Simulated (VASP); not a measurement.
All values below come from PBE GGA, VASP's PBE PAW potentials (set 64) (plane waves; VASP).

A VASP calculation is set up with these files.

File KPOINTS:
```
Automatic mesh
0
Gamma
8 8 4
0 0 0
```

File POSCAR:
```
PtS2
12.2793050
  0.1455049676  -0.2520220025   0.0000000000
  0.1455049676   0.2520220025   0.0000000000
  0.0000000000   0.0000000000   0.4999999940
Pt S
1 2
Cart
  0.0000000000   0.0000000000   0.0000000000
  0.1455049676   0.0840075022   0.0997948351
  0.1455049676  -0.0921512856   0.4002051589
```

### INCAR
```
ALGO = Normal
EDIFF = 1E-7
ENCUT = 480
GGA = PE
ISIF = 2
ISMEAR = 0
LASPH = .TRUE.
LCHARG = .FALSE.
LMAXMIX = 6
LREAL = .FALSE.
LWAVE = .FALSE.
NELM = 100
PREC = Accurate
SIGMA = 0.05
SYSTEM = PtS2
```

POTCAR, in this order: Pt S (PBE.64 set). Program: vasp_std.

Q: What will the output report for the number of irreducible k-points (NKPTS), number of bands (NBANDS), largest plane-wave count, number of space-group operations, FFT grid (NGX, NGY, NGZ)?

A: 
The number of irreducible k-points (NKPTS) is 78, the number of bands (NBANDS) comes out as 15 and the largest plane-wave count is 1638. The number of space-group operations comes out as 2 and the FFT grid (NGX, NGY, NGZ) is 28 × 28 × 48.

The compound is PtS2 in the 1T layered structure. This cell was strained or had an atom moved on purpose.
